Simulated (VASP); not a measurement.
Consider the following.

```
CELL_PARAMETERS angstrom
      1.81494    -3.14356     0.06287
      1.81494     3.14356    -0.06287
      0.00000    -0.11182     5.59080
ATOMIC_POSITIONS crystal
  Dy 0.33295 0.66705 0.25006
  Dy 0.66705 0.33295 0.74994
```

The numbers are results of PBE GGA, VASP's PBE PAW potentials (set 64) (plane waves; VASP), not measurements. Settings: 480 eV cut-off, 10×10×6 Γ-centred mesh, first-order Methfessel-Paxton smearing of 0.10 eV, potentials Dy_3.

The 4f electrons are frozen in the core of the lanthanide potential, so 4f levels, which can set the real gap, and their magnetism are missing.

Estimate the energy per atom (σ→0), band gap (on the k-mesh) with the smallest direct gap where there is one.

The band gap (on the k-mesh) is none (metal, semimetal or under 0.01 eV) and the energy per atom (σ→0) is -4.533 eV/atom.

The compound is Dy in the hcp structure. This cell was strained or had an atom moved on purpose. Symmetry was kept, so distortions that lower it aren't found.
